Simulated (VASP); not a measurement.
Output of a VASP run:

**OSZICAR**
```
       N       E                     dE             d eps       ncg     rms          rms(c)
DAV:   1     0.124148685052E+03    0.12415E+03   -0.90113E+03  1416   0.143E+03
DAV:   2    -0.417304025827E+01   -0.12832E+03   -0.11778E+03  1748   0.344E+02
DAV:   3    -0.940235739882E+01   -0.52293E+01   -0.52041E+01  1828   0.670E+01
DAV:   4    -0.956420434190E+01   -0.16185E+00   -0.16170E+00  2156   0.980E+00
DAV:   5    -0.956592730620E+01   -0.17230E-02   -0.17229E-02  1832   0.121E+00    0.630E+00
DAV:   6    -0.831507554762E+01    0.12509E+01   -0.44321E+00  1572   0.182E+01    0.366E+00
DAV:   7    -0.828695784088E+01    0.28118E-01   -0.12456E-01  1928   0.320E+00    0.220E+00
DAV:   8    -0.828290634943E+01    0.40515E-02   -0.57882E-02  1540   0.285E+00    0.208E-01
DAV:   9    -0.828462232018E+01   -0.17160E-02   -0.61688E-03  1992   0.656E-01    0.121E-01
DAV:  10    -0.828522568759E+01   -0.60337E-03   -0.87045E-04  1560   0.300E-01    0.590E-02
DAV:  11    -0.828535230154E+01   -0.12661E-03   -0.34359E-04  1572   0.154E-01    0.186E-02
DAV:  12    -0.828534639840E+01    0.59031E-05   -0.53348E-05  1800   0.627E-02    0.702E-03
DAV:  13    -0.828534600569E+01    0.39270E-06   -0.52657E-06  1604   0.231E-02    0.276E-03
DAV:  14    -0.828534607295E+01   -0.67252E-07   -0.34884E-07  1780   0.575E-03
   1 F= -.82853461E+01 E0= -.82853461E+01  d E =-.512707E-19
```

OUTCAR:
```
------------------------ aborting loop because EDIFF is reached ----------------------------------------
  FORCE on cell =-STRESS in cart. coord.  units (eV):
  Direction    XX          YY          ZZ          XY          YZ          ZX
  --------------------------------------------------------------------------------------
  Total       -0.0172390     -0.0172390      0.2318343      0.0000000      0.0000000     -0.0000000
  in kB       -0.6936445     -0.6936445      9.3283119      0.0000000      0.0000000     -0.0000000
  external PRESSURE =       2.6470076 kB  Pullay stress =       0.0000000 kB
  volume of cell :       39.82
      direct lattice vectors                 reciprocal lattice vectors
     0.000000000  2.710306690  2.710306690    -0.184480967  0.184480967  0.184480967
     2.710306690  0.000000000  2.710306690     0.184480967 -0.184480967  0.184480967
     2.710306690  2.710306690  0.000000000     0.184480967  0.184480967 -0.184480967
 POSITION                                       TOTAL-FORCE (eV/Angst)
 -----------------------------------------------------------------------------------
      0.00000      0.00000      0.00000         0.000000      0.000000     -0.221940
      2.71031      2.71031      2.56031         0.000000      0.000000      0.221940
 -----------------------------------------------------------------------------------
    total drift:                               -0.000000     -0.000000      0.000440
  FREE ENERGIE OF THE ION-ELECTRON SYSTEM (eV)
  ---------------------------------------------------
  free  energy   TOTEN  =        -8.2853460729 eV

  energy  without entropy=       -8.2853460729  energy(sigma->0) =       -8.28534607
```
(Selected blocks of OUTCAR.)

File POSCAR:
```
KF
1
    0.0000000000     2.7103066905     2.7103066905
    2.7103066905     0.0000000000     2.7103066905
    2.7103066905     2.7103066905     0.0000000000
K F
1 1
Direct
  0.0000000000   0.0000000000   0.0000000000
  0.4723278549   0.4723278549   0.5276721451
```

Q: Write an INCAR and KPOINTS that could have produced this output.

A: This is not unique; one that fits is the input of the run itself, PBE GGA, plane waves, VASP's PBE PAW potentials (set 64).

INCAR:
```
NELM = 100   # most electronic steps
LCHARG = .FALSE.
ISMEAR = 0
SIGMA = 0.05   # width (eV)
PREC = Accurate
ENCUT = 600   # plane-wave cut-off (eV)
EDIFF = 1E-7   # SCF stop (eV)
ALGO = Normal
GGA = PE   # PBE
LWAVE = .FALSE.
LREAL = .FALSE.
LASPH = .TRUE.   # aspherical one-centre terms
ISIF = 2   # forces and stress, cell fixed
SYSTEM = KF
```

File KPOINTS:
```
Automatic mesh
0
Gamma
8 8 8
0 0 0
```

POTCAR, in this order: K_sv F (PBE.64 set). Program: vasp_std.

The compound is KF in the rock salt structure. This cell was strained or had an atom moved on purpose.
